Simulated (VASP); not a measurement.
# Te: the band gap up a ladder of functionals, part 3 of 6

Aim: the band gap of Te at many levels of theory on one cell, with the cost of each. The start is a cell from a database of measured crystal structures.

VASP 6.6.1, plane waves and PAW; the level of theory is named at each step.

Still holding for the runs below: Spin-orbit coupling is off here; with elements this heavy it splits and shifts levels by tenths of an eV or more.

So far, least gap on mesh and path (eV): step 2 (bands, level LDA, k 4×4×3) 0.0600; step 3 (bands, level PBEsol, k 4×4×3) 0.0713; step 5 (bands, level r2SCAN, k 4×4×3) 0.296; step 6 (bands, level TB-mBJ, k 4×4×3) 0.370.

## (7) Bands with TPSS, k 4×4×3

This step: TPSS; plane waves and PAW (Te) (VASP 6.6.1).

TPSS is an older meta-GGA.

INCAR reads:

```
SYSTEM = Te
PREC = Accurate
ENCUT = 400
EDIFF = 1E-06
NELM = 100
ISMEAR = 0
SIGMA = 0.02
LREAL = .FALSE.
ALGO = Normal
METAGGA = TPSS
LASPH = .TRUE.
NBANDS = 22
LORBIT = 11
LWAVE = .FALSE.
LCHARG = .FALSE.
KPAR = 4
```

POSCAR reads:

```
Te
1.0
    4.4572000000      0.0000000000      0.0000000000
   -2.2286000000      3.8600484297      0.0000000000
    0.0000000000      0.0000000000      5.9290000000
Te
3
Direct
    0.2633000000      0.0000000000      0.3333333333
    0.0000000000      0.2633000000      0.6666666667
    0.7367000000      0.7367000000      0.0000000000
```

KPOINTS reads:

```
Automatic mesh
0
Gamma
4 4 3
0 0 0
```

KPOINTS_OPT reads:

```
Line mode
16
Line-mode
Reciprocal
  0.00000000   0.00000000   0.00000000 GAMMA
  0.50000000   0.00000000   0.00000000 M

  0.50000000   0.00000000   0.00000000 M
  0.33333333   0.33333333   0.00000000 K

  0.33333333   0.33333333   0.00000000 K
  0.00000000   0.00000000   0.00000000 GAMMA

  0.00000000   0.00000000   0.00000000 GAMMA
  0.00000000   0.00000000   0.50000000 A

  0.00000000   0.00000000   0.50000000 A
  0.50000000   0.00000000   0.50000000 L

  0.50000000   0.00000000   0.50000000 L
  0.33333333   0.33333333   0.50000000 H

  0.33333333   0.33333333   0.50000000 H
  0.00000000   0.00000000   0.50000000 A

  0.50000000   0.00000000   0.50000000 L
  0.50000000   0.00000000   0.00000000 M

  0.33333333   0.33333333   0.00000000 K
  0.33333333   0.33333333   0.50000000 H
```

Potentials, in the order of the species: Te (PBE family, release 64).

On the command line:

```bash
> mpirun -np 4 vasp_std
```

Numbers of over 12 decimals in the logs are rounded to 6 here.

The program printed:

```text
[... set-up lines as in an earlier step ...]
 entering main loop
       N       E                     dE             d eps       ncg     rms          rms(c)
DAV:   1     0.324223357552E+02    0.32422E+02   -0.53274E+03   396   0.541E+02
DAV:   2    -0.306241793450E+02   -0.63047E+02   -0.59324E+02   506   0.104E+02
DAV:   3    -0.344543793075E+02   -0.38302E+01   -0.37997E+01   488   0.264E+01
DAV:   4    -0.345133497401E+02   -0.58970E-01   -0.58963E-01   474   0.384E+00
[...]
DAV:  10    -0.332162737805E+02    0.14627E-04   -0.67117E-05   464   0.396E-02    0.112E-01
DAV:  11    -0.332162746173E+02   -0.83676E-06   -0.12655E-05   462   0.171E-02    0.132E-02
DAV:  12    -0.332162755550E+02   -0.93774E-06   -0.22076E-06   476   0.690E-03
   1 F= -.33216276E+02 E0= -.33216276E+02  d E =-.288062E-20
 Start KPOINTS_OPT (optional k-point list driver)
k-point batch [1-9\144]
       N       E                     dE             ncg
DAV:   1     0.748474078945E+03    0.10878E+03      396
DAV:   2     0.127177041937E+03   -0.62130E+03      546
DAV:   3     0.820307553187E+02   -0.45146E+02      444
DAV:   4     0.813113885122E+02   -0.71937E+00      470
DAV:   5     0.812926507695E+02   -0.18738E-01      444
DAV:   6     0.812917694204E+02   -0.88135E-03      518
DAV:   7     0.812917560613E+02   -0.13359E-04      456
DAV:   8     0.812917557283E+02   -0.33295E-06      364
[...]
k-point batch [136-144\144]
       N       E                     dE             ncg
DAV:   1     0.610482387938E+03   -0.37379E+04      396
DAV:   2     0.487042202632E+02   -0.56178E+03      508
DAV:   3     0.162402958474E+02   -0.32464E+02      498
DAV:   4     0.156639356963E+02   -0.57636E+00      506
DAV:   5     0.156528283422E+02   -0.11107E-01      498
DAV:   6     0.156523453608E+02   -0.48298E-03      542
DAV:   7     0.156523357190E+02   -0.96418E-05      466
DAV:   8     0.156523352664E+02   -0.45261E-06      358
```

The job ended after 3.1 min (4 MPI ranks of AMD EPYC 7R43, shared host; peak memory 0.68 GiB; 12 min of CPU time).

Parts of OUTCAR (step 7):

```text
  Total        0.9387598      0.9387598      1.2572169     -0.0000000     -0.0000000      0.0000000
  in kB       14.7444554     14.7444554     19.7462425     -0.0000000     -0.0000000      0.0000000
  external PRESSURE =      16.4117177 kB  Pullay stress =       0.0000000 kB

 POSITION                                       TOTAL-FORCE (eV/Angst)
 -----------------------------------------------------------------------------------
      1.17358      0.00000      1.97633         0.206828      0.000000      0.000000
     -0.58679      1.01635      3.95267        -0.103414      0.179119     -0.000000
      1.64181      2.84370      0.00000        -0.103414     -0.179119     -0.000000
 -----------------------------------------------------------------------------------
    total drift:                               -0.000000     -0.000000     -0.000000

  FREE ENERGIE OF THE ION-ELECTRON SYSTEM (eV)
  ---------------------------------------------------
  free  energy   TOTEN  =       -33.2162755550 eV

  energy  without entropy=      -33.2162755550  energy(sigma->0) =      -33.21627556

[... 2 parts as in an earlier step ...]

[... 1 further part left out ...]
[key lines of the parts left out:]
E-fermi :   5.6944
```

Electronic bands along the path, in eV, zero at the valence-band top; v1 is the highest filled band, c1 the lowest empty one:

```tsv
point	v4	v3	v2	v1	c1	c2	c3	c4
Γ	-2.80	-1.71	-1.71	-0.79	1.06	1.06	1.70	4.96
0.47 of the way	-3.36	-1.48	-1.08	-0.87	0.96	1.16	1.91	3.94
M	-3.59	-3.55	-1.17	-0.89	0.97	1.09	3.00	3.82
0.47 of the way	-3.46	-3.43	-1.90	-1.81	1.72	2.12	3.64	3.71
K	-3.13	-3.13	-2.92	-2.69	2.92	2.92	3.28	4.83
0.47 of the way	-3.09	-1.98	-1.54	-1.54	1.69	1.79	2.13	4.24
Γ	-2.80	-1.71	-1.71	-0.79	1.06	1.06	1.70	4.96
0.47 of the way	-2.53	-1.57	-1.55	-0.85	0.79	0.81	1.26	4.47
A	-2.68	-1.41	-1.12	-1.12	0.57	0.64	0.64	4.06
0.53 of the way	-3.23	-2.10	-1.94	-1.30	1.35	2.01	2.24	4.49
L	-3.70	-2.45	-2.11	-0.25	0.81	1.97	2.60	4.56
0.47 of the way	-4.39	-1.55	-1.43	-0.15	0.78	1.70	2.21	4.83
H	-5.07	-1.09	-0.03	-0.03	0.19	1.52	1.52	5.85
0.53 of the way	-3.66	-2.02	-1.73	-0.87	0.86	2.12	2.32	4.61
A	-2.68	-1.41	-1.12	-1.12	0.57	0.64	0.64	4.06
jump to L	-3.70	-2.45	-2.11	-0.25	0.81	1.97	2.60	4.56
0.47 of the way	-3.61	-2.04	-1.84	-1.45	1.26	2.05	2.62	3.88
M	-3.59	-3.55	-1.17	-0.89	0.97	1.09	3.00	3.82
jump to K	-3.13	-3.13	-2.92	-2.69	2.92	2.92	3.28	4.83
0.53 of the way	-4.29	-2.51	-1.43	-0.97	1.68	2.39	2.49	5.37
H	-5.07	-1.09	-0.03	-0.03	0.19	1.52	1.52	5.85
```

The gap is 0.19 eV, indirect. So small a gap away from the labelled points may be a crossing that the sampling misses. Against LDA that is +0.13 eV; this run took 3.9 times the core time.

## (8) Starting orbitals for the hybrid with PBE, k 4×4×3

This step: PBE; plane waves and PAW (Te) (VASP 6.6.1).

A hybrid converges badly from random orbitals, so a cheap semilocal run writes a WAVECAR on the same mesh first.

INCAR reads:

```
SYSTEM = Te
PREC = Accurate
ENCUT = 400
EDIFF = 1E-05
NELM = 100
ISMEAR = 0
SIGMA = 0.02
LREAL = .FALSE.
ALGO = Normal
GGA = PE
NBANDS = 15
LORBIT = 11
LWAVE = .TRUE.
LCHARG = .FALSE.
KPAR = 4
```

POSCAR is that of step 7.

KPOINTS is that of step 7.

On the command line:

```bash
> mpirun -np 4 vasp_std
```

The program printed:

```text
[... set-up lines as in an earlier step ...]
 entering main loop
       N       E                     dE             d eps       ncg     rms          rms(c)
DAV:   1     0.628398331147E+02    0.62840E+02   -0.55532E+03   270   0.774E+02
DAV:   2    -0.551891188582E+01   -0.68359E+02   -0.65164E+02   361   0.129E+02
DAV:   3    -0.931879884928E+01   -0.37999E+01   -0.37867E+01   333   0.348E+01
DAV:   4    -0.939234007614E+01   -0.73541E-01   -0.73538E-01   403   0.554E+00
DAV:   5    -0.939271337786E+01   -0.37330E-03   -0.37330E-03   368   0.359E-01    0.124E+01
DAV:   6    -0.936901040005E+01    0.23703E-01   -0.21390E-02   347   0.904E-01    0.783E+00
DAV:   7    -0.936461641557E+01    0.43940E-02   -0.46952E-02   326   0.135E+00    0.311E-01
DAV:   8    -0.936375787802E+01    0.85854E-03   -0.88518E-03   305   0.542E-01    0.198E-01
DAV:   9    -0.936379334586E+01   -0.35468E-04   -0.24998E-04   404   0.107E-01    0.132E-01
DAV:  10    -0.936384495703E+01   -0.51611E-04   -0.57445E-05   340   0.495E-02    0.262E-02
DAV:  11    -0.936383734358E+01    0.76135E-05   -0.23836E-05   302   0.305E-02
   1 F= -.93638373E+01 E0= -.93638373E+01  d E =-.147751E-29
 writing wavefunctions
```

The job ended after 8.2 s (4 MPI ranks; peak memory 0.58 GiB).

From OUTCAR (step 8):

```text
   k-points           NKPTS =      9   k-points in BZ     NKDIM =      9   number of bands    NBANDS=     15

   NELECT =      18.0000    total number of electrons

 E-fermi :   5.7982

 k-point     1 :       0.0000    0.0000    0.0000
  band No.  band energies     occupation
    ...
      5       3.1244      2.00000
      6       3.1244      2.00000
      7       4.2694      2.00000
      8       4.2694      2.00000
      9       5.1804      2.00000
     10       6.9459      0.00000
     11       6.9459      0.00000
     12       7.5827      0.00000
     13      10.8567      0.00000
     14      10.8567      0.00000
    ...

  Total        1.3045883      1.3045883      1.4427603      0.0000000     -0.0000000      0.0000000
  in kB       20.4902729     20.4902729     22.6604458      0.0000000     -0.0000000      0.0000000
  external PRESSURE =      21.2136638 kB  Pullay stress =       0.0000000 kB

 POSITION                                       TOTAL-FORCE (eV/Angst)
 -----------------------------------------------------------------------------------
      1.17358      0.00000      1.97633         0.318710      0.000000     -0.000000
     -0.58679      1.01635      3.95267        -0.159355      0.276011      0.000000
      1.64181      2.84370      0.00000        -0.159355     -0.276011      0.000000
 -----------------------------------------------------------------------------------
    total drift:                               -0.000000     -0.000001     -0.000000

  FREE ENERGIE OF THE ION-ELECTRON SYSTEM (eV)
  ---------------------------------------------------
  free  energy   TOTEN  =        -9.3638373436 eV

  energy  without entropy=       -9.3638373436  energy(sigma->0) =       -9.36383734

[... 8 parts as in an earlier step ...]

[... 8 further parts left out ...]
```

The gap is read on the k-mesh alone, so it is an upper bound where the band edges lie off the mesh.

A gap read on the k-mesh alone can miss the band edges.

Numbers from this step:

| Quantity | Value |
| --- | --- |
| SCF cycles | 11 |
| bands | 15 |
| free energy (TOTEN) | -9.364 eV |
| Fermi energy | 5.798 eV |
| pressure | 2.121 GPa |
| valence top at k | 0.25, 0.25, 0.3333 |
| conduction bottom at k | 0, 0, 0.3333 |
| least direct gap at k | 0.25, 0.25, 0.3333 |
| gap on the k-mesh | 0.8944 eV |
| least direct gap on the k-mesh | 1.044 eV |

Force by atom:

```tsv
atom	x (eV/Å)	y (eV/Å)	z (eV/Å)	size
Te1	0.319	0.000	0.000	0.319
Te2	-0.159	0.276	0.000	0.319
Te3	-0.159	-0.276	0.000	0.319
```

## (9) Bands with HSE06, k 4×4×3

This step: HSE06; plane waves and PAW (Te) (VASP 6.6.1).

HSE06 mixes in a quarter of exact exchange at short range, at far higher cost; in semiconductors this cures much of the gap error, while metals seldom gain.

INCAR reads:

```
SYSTEM = Te
PREC = Accurate
ENCUT = 400
EDIFF = 1E-06
NELM = 100
ISMEAR = 0
SIGMA = 0.02
LREAL = .FALSE.
ALGO = Normal
LHFCALC = .TRUE.
AEXX = 0.25
GGA = PE
HFSCREEN = 0.2
LASPH = .TRUE.
NBANDS = 15
PRECFOCK = Fast
LORBIT = 11
LWAVE = .FALSE.
LCHARG = .FALSE.
KPAR = 4
```

POSCAR is that of step 8.

KPOINTS is that of step 8.

Changes to KPOINTS_OPT since step 7:

```diff
@@ -1,3 +1,3 @@
 Line mode
-16
+6
 Line-mode
```

The run starts from files that an earlier step left in the folder.

On the command line:

```bash
> mpirun -np 4 vasp_std
```

The program printed:

```text
[banner, memory and clock lines left out]
running    4 mpi-ranks, on    1 nodes
[...]
LDA part: xc-table for (Slater+PW92), standard interpolation
 found WAVECAR, reading the header
 POSCAR, INCAR and KPOINTS ok, starting setup
[...]
reading WAVECAR
 the WAVECAR file was read successfully
 initial charge from wavefunction
 entering main loop
       N       E                     dE             d eps       ncg     rms          rms(c)
DAV:   1    -0.118818772234E+02   -0.11882E+02   -0.26245E+00   270   0.106E+01    0.208E+01
DAV:   2    -0.118987388882E+02   -0.16862E-01   -0.53214E-02   356   0.171E+00    0.140E+01
DAV:   3    -0.118975616495E+02    0.11772E-02   -0.24941E-03   402   0.289E-01    0.897E+00
DAV:   4    -0.118970448618E+02    0.51679E-03   -0.47622E-04   347   0.120E-01    0.544E+00
DAV:   5    -0.118969035069E+02    0.14135E-03   -0.13633E-04   333   0.650E-02    0.328E+00
DAV:   6    -0.118968694247E+02    0.34082E-04   -0.34352E-05   340   0.337E-02    0.197E+00
DAV:   7    -0.118968631773E+02    0.62474E-05   -0.95754E-06   326   0.183E-02    0.118E+00
DAV:   8    -0.118968637169E+02   -0.53952E-06   -0.25340E-06   270   0.102E-02
   1 F= -.11896864E+02 E0= -.11896864E+02  d E =-.146741E-27
 Start KPOINTS_OPT (optional k-point list driver)
k-point batch [1-9\54]
       N       E                     dE             ncg
DAV:   1     0.637133627592E+03   -0.19741E+04      270
DAV:   2    -0.176137477839E+02   -0.65475E+03      354
DAV:   3    -0.953668201145E+02   -0.77753E+02      333
DAV:   4    -0.976300409327E+02   -0.22632E+01      419
DAV:   5    -0.976551501906E+02   -0.25109E-01      347
DAV:   6    -0.976554425270E+02   -0.29234E-03      405
DAV:   7    -0.976554463085E+02   -0.37815E-05      264
DAV:   8    -0.976554463854E+02   -0.76944E-07      254
[...]
k-point batch [46-54\54]
       N       E                     dE             ncg
DAV:   1     0.533894521013E+03   -0.37762E+04      270
DAV:   2    -0.706689059557E+02   -0.60456E+03      347
DAV:   3    -0.134350688311E+03   -0.63682E+02      326
DAV:   4    -0.136363316876E+03   -0.20126E+01      412
DAV:   5    -0.136387250116E+03   -0.23933E-01      340
DAV:   6    -0.136387512712E+03   -0.26260E-03      384
DAV:   7    -0.136387516165E+03   -0.34524E-05      262
DAV:   8    -0.136387516248E+03   -0.83456E-07      240
```

Run time: 7.2 min. Hardware: 4 MPI ranks; peak memory 0.99 GiB; 28 min of CPU time.

Parts of OUTCAR (step 9):

```text
 POSITION                                       TOTAL-FORCE (eV/Angst)
 -----------------------------------------------------------------------------------
      1.17358      0.00000      1.97633        -0.164377     -0.000000     -0.000000
     -0.58679      1.01635      3.95267         0.082188     -0.142355      0.000000
      1.64181      2.84370      0.00000         0.082188      0.142355      0.000000
 -----------------------------------------------------------------------------------
    total drift:                               -0.000001     -0.000001     -0.000000

  FREE ENERGIE OF THE ION-ELECTRON SYSTEM (eV)
  ---------------------------------------------------
  free  energy   TOTEN  =       -11.8968637169 eV

  energy  without entropy=      -11.8968637169  energy(sigma->0) =      -11.89686372

[... 1 part as in an earlier step ...]

[... 2 further parts left out ...]
[key lines of the parts left out:]
E-fermi :   5.3766
```

The k-mesh is coarse for exact exchange; levels may shift by about 0.1 eV on a finer one.

The electronic bands at the labelled points (eV, zero at the valence-band top; v1 is the highest filled band, c1 the lowest empty one):

```tsv
point	v4	v3	v2	v1	c1	c2	c3	c4
Γ	-2.99	-1.87	-1.87	-0.89	1.56	1.56	2.29	5.61
0.40 of the way	-3.54	-1.39	-1.06	-0.97	1.43	1.55	2.23	4.83
M	-3.92	-3.84	-1.22	-0.97	1.42	1.56	3.60	4.55
0.40 of the way	-3.79	-3.74	-1.83	-1.75	2.05	2.43	4.18	4.40
K	-3.37	-3.37	-3.11	-2.92	3.55	3.55	3.95	5.52
0.40 of the way	-3.41	-2.34	-1.90	-1.86	2.38	2.59	2.91	4.91
Γ	-2.99	-1.87	-1.87	-0.89	1.56	1.56	2.29	5.61
0.40 of the way	-2.73	-1.76	-1.72	-0.94	1.32	1.33	1.89	5.22
A	-2.91	-1.57	-1.22	-1.22	1.00	1.10	1.10	4.66
0.60 of the way	-3.59	-2.34	-2.14	-1.23	1.89	2.73	2.76	5.20
L	-3.99	-2.63	-2.27	-0.23	1.25	2.53	3.20	5.26
0.60 of the way	-5.03	-1.46	-1.03	-0.07	1.10	2.08	2.53	5.78
H	-5.52	-1.18	-0.02	-0.02	0.59	2.02	2.02	6.59
0.60 of the way	-3.74	-2.25	-1.93	-1.02	1.25	2.56	2.80	5.35
A	-2.91	-1.57	-1.22	-1.22	1.00	1.10	1.10	4.66
jump to L	-3.99	-2.63	-2.27	-0.23	1.25	2.53	3.20	5.26
0.40 of the way	-3.90	-2.11	-2.07	-1.42	1.83	2.62	3.02	4.72
M	-3.92	-3.84	-1.22	-0.97	1.42	1.56	3.60	4.55
jump to K	-3.37	-3.37	-3.11	-2.92	3.55	3.55	3.95	5.52
0.60 of the way	-4.82	-2.41	-1.23	-0.76	1.89	2.74	2.89	6.23
H	-5.52	-1.18	-0.02	-0.02	0.59	2.02	2.02	6.59
```

The electronic bands as a text plot (rows in eV, shown from -8.0 to 4.1 only):

```
    3.9 |     ++ +  ++++                                  ++ +
    3.4 |       +   ++++                +++             +   +++
    2.9 |    +     +  +++            +++   +     ++++    +    ++
    2.3 |++++     +     +++++++      +  ++++++ ++  ++   + +     +
    1.8 |    +   ++      ++    +   ++++++   +++      +  ++ +   +
    1.3 |++++++++        ++++++++++++    ++++  +++++++++  +++
    0.8 |                        ++          ++       ++        +
    0.3 |
   -0.2 |                                ********               *
   -0.7 |**                ****         *      ****     *      **
   -1.2 | ********       ****  ****** **    *****  ***** * **  *
   -1.7 |**       *     **************     **    *******  *   * *
   -2.2 |    *     *    *            ******        ***  **   ***
   -2.7 |           ****      *****     ***           *** *  *
   -3.2 |**   **    ************** ***               *     *  *
   -3.7 | ****  ****  **   **  *     ****          **   **  **
   -4.2 |  ** **           **   ***** *****      **  **** **  *
   -4.7 |  *********     **          *     *     ****    *  ** *
   -5.2 |    ************             **    ** ****       *******
   -5.7 |                                    ****        **   ***
   -6.2 |                               *****           *
   -6.7 |
   -7.2 |
   -7.7 |
         Γ      M   K        Γ    A       L   H       A|L  M|K  H
```

The gap is 0.59 eV, indirect. The direct gap lies only 0.015 eV higher. Against LDA that is +0.53 eV; this run took 9.0 times the core time, on fewer points of the path.

[end of part 3 of 6]

[Lines on the potential files, build, host, timing and source positions are cut from VASP's logs without a mark.]

[Logs are printed without paths, hosts, clocks, repeated set-up lines and the standing remarks that a program may print on its own settings, such as how far it seeks lower states.]

[Hosts, paths, dates, database ids (printed as entryN), source tags and the programs' standing remarks are cut or masked in the printed files.]

[Measured values are set beside computed ones only where the two were judged alike; some that the calculation misses by far are left out.]

[In band tables of VASP the shares of atoms and orbitals are scaled to a sum of 1 inside the atoms' spheres.]
